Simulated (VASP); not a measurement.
Method: PBE GGA with D3 dispersion (Becke-Johnson damping), VASP's PBE PAW potentials (set 64) (plane waves; VASP).

VASP input:

INCAR:
```
SYSTEM = TiSe2 monolayer
PREC = Accurate
ENCUT = 400
EDIFF = 1E-6
NELM = 100
ALGO = Normal
LREAL = .FALSE.
LASPH = .TRUE.
ISMEAR = 1
SIGMA = 0.1
GGA = PE
IVDW = 12
LMAXMIX = 4
LWAVE = .FALSE.
LCHARG = .FALSE.
LDIPOL = .TRUE.
IDIPOL = 3
DIPOL = 0.5 0.5 0.5
LVHAR = .TRUE.
LORBIT = 11
ISIF = 2
ISYM = 0
EFIELD = 0.1
```

**KPOINTS_OPT**
```
k-points along high-symmetry lines
15
Line-mode
Reciprocal
  0.000000   0.000000   0.000000 ! GAMMA
  0.500000   0.000000   0.000000 ! M

  0.500000   0.000000   0.000000 ! M
  0.333333   0.333333   0.000000 ! K

  0.333333   0.333333   0.000000 ! K
  0.000000   0.000000   0.000000 ! GAMMA
```

**KPOINTS**
```
kpoints
0
G
 18 18 1
```

File POSCAR:
```
TiSe2 monolayer
1
    3.4944154951    -0.0000000000     0.0000000000
   -1.7472077475     3.0262526507    -0.0000000000
   -0.0000000000     0.0000000000    19.5657512593
Se Ti
2 1
Direct
  0.6666670000   0.3333330000   0.4203620759
  0.3333330000   0.6666670000   0.5796379241
  1.0000000000   0.0000000000   0.5000000000
```

POTCAR, in this order: Se Ti_sv (PBE.64 set). Program: vasp_std.

The run wrote:

**OUTCAR**
```
 ion  position               nearest neighbor table
   1  0.667  0.333  0.420-   3 2.55   3 2.55   3 2.55
   2  0.333  0.667  0.580-   3 2.55   3 2.55   3 2.55
   3  0.000  0.000  0.500-   1 2.55   2 2.55   1 2.55   2 2.55   1 2.55   2 2.55
 Subroutine IBZKPT returns following result:
 Found    164 irreducible k-points:

 Following reciprocal coordinates:
            Coordinates               Weight
  0.000000  0.000000  0.000000      1.000000
  0.055556  0.000000  0.000000      2.000000
  0.000000  0.055556  0.000000      2.000000
 -0.055556  0.055556  0.000000      2.000000
  0.111111  0.000000  0.000000      2.000000
  0.000000  0.111111  0.000000      2.000000
 -0.111111  0.111111  0.000000      2.000000
  0.166667  0.000000  0.000000      2.000000
  0.000000  0.166667  0.000000      2.000000
 -0.166667  0.166667  0.000000      2.000000
  0.222222  0.000000  0.000000      2.000000
  0.000000  0.222222  0.000000      2.000000
 -0.222222  0.222222  0.000000      2.000000
  0.277778  0.000000  0.000000      2.000000
  0.000000  0.277778  0.000000      2.000000
 -0.277778  0.277778  0.000000      2.000000
...
```

File OSZICAR:
```
       N       E                     dE             d eps       ncg     rms          rms(c)
DAV:   1     0.152515801279E+03    0.15252E+03   -0.10291E+04  6544   0.998E+02
DAV:   2    -0.337000440662E+00   -0.15285E+03   -0.15122E+03  7000   0.261E+02
DAV:   3    -0.202872032784E+02   -0.19950E+02   -0.19716E+02  9472   0.854E+01
DAV:   4    -0.211804959705E+02   -0.89329E+00   -0.89287E+00  7312   0.174E+01
DAV:   5    -0.212457630028E+02   -0.65267E-01   -0.65266E-01  8200   0.356E+00    0.126E+01
DAV:   6    -0.197626544399E+02    0.14831E+01   -0.44941E+01  7208   0.489E+01    0.116E+01
DAV:   7    -0.186856721057E+02    0.10770E+01   -0.33800E+01  7528   0.386E+01    0.561E+00
DAV:   8    -0.182235664815E+02    0.46211E+00   -0.51864E+00  6264   0.171E+01    0.184E+00
DAV:   9    -0.181911059849E+02    0.32460E-01   -0.21200E-01  6144   0.384E+00    0.818E-01
DAV:  10    -0.181846804687E+02    0.64255E-02   -0.53103E-02  7280   0.153E+00    0.237E-01
DAV:  11    -0.181838711588E+02    0.80931E-03   -0.33917E-03  6064   0.476E-01    0.132E-01
DAV:  12    -0.181834005031E+02    0.47066E-03   -0.15069E-03  7408   0.265E-01    0.378E-02
DAV:  13    -0.181833120678E+02    0.88435E-04   -0.54812E-04  6408   0.103E-01    0.241E-02
DAV:  14    -0.181834005700E+02   -0.88502E-04   -0.31634E-04  6464   0.881E-02    0.178E-02
DAV:  15    -0.181836254905E+02   -0.22492E-03   -0.58836E-05  7072   0.492E-02    0.186E-02
DAV:  16    -0.181837249140E+02   -0.99424E-04   -0.81100E-05  7064   0.598E-02    0.886E-03
DAV:  17    -0.181837866358E+02   -0.61722E-04   -0.94261E-06  6592   0.226E-02    0.292E-03
DAV:  18    -0.181838057645E+02   -0.19129E-04   -0.47904E-06  5560   0.954E-03    0.215E-03
DAV:  19    -0.181838241257E+02   -0.18361E-04   -0.12295E-06  4824   0.457E-03    0.909E-04
DAV:  20    -0.181838383121E+02   -0.14186E-04   -0.79176E-07  3912   0.399E-03    0.972E-04
DAV:  21    -0.181838519013E+02   -0.13589E-04   -0.91692E-07  4720   0.406E-03    0.408E-04
DAV:  22    -0.181838560477E+02   -0.41464E-05   -0.19383E-07  4064   0.194E-03    0.298E-04
DAV:  23    -0.181838575412E+02   -0.14935E-05   -0.74040E-08  3712   0.129E-03    0.242E-04
DAV:  24    -0.181838581771E+02   -0.63586E-06   -0.43460E-08  3704   0.103E-03
   1 F= -.19100111E+02 E0= -.19100252E+02  d E =0.421572E-03
       N       E                     dE             ncg
```

**OUTCAR**
```
------------------------ aborting loop because EDIFF is reached ----------------------------------------
 Edisp (eV)   -0.91625
  FORCE on cell =-STRESS in cart. coord.  units (eV):
  Direction    XX          YY          ZZ          XY          YZ          ZX
  --------------------------------------------------------------------------------------
  Total      -0.16568    -0.16570     0.01419    -0.00002    -0.00002     0.00003
  in kB      -1.28293    -1.28308     0.10985    -0.00012    -0.00014     0.00024
  external pressure =       -0.82 kB  Pullay stress =        0.00 kB
  volume of cell :      206.91
      direct lattice vectors                 reciprocal lattice vectors
     3.494415495  0.000000000  0.000000000     0.286170892  0.165220838  0.000000000
    -1.747207748  3.026252651  0.000000000     0.000000000  0.330441677  0.000000000
     0.000000000  0.000000000 19.565751259     0.000000000  0.000000000  0.051109717
  FREE ENERGIE OF THE ION-ELECTRON SYSTEM (eV)
  ---------------------------------------------------
  free  energy   TOTEN  =       -19.1001111855 eV

  energy  without entropy=      -19.1005327575  energy(sigma->0) =      -19.10025171

 total charge

# of ion       s       p       d       tot
------------------------------------------
    1        1.474   2.360   0.034   3.868
    2        1.473   2.363   0.034   3.870
    3        2.181   6.166   1.831  10.177
--------------------------------------------------
tot          5.127  10.889   1.898  17.914
```
(Selected blocks of OUTCAR.)

The cell holds a wide vacuum, so values per volume refer to the whole cell. The sign of EFIELD follows VASP, where electrons move along the field's direction.

The cell is a sheet with vacuum, built from a generated structure.
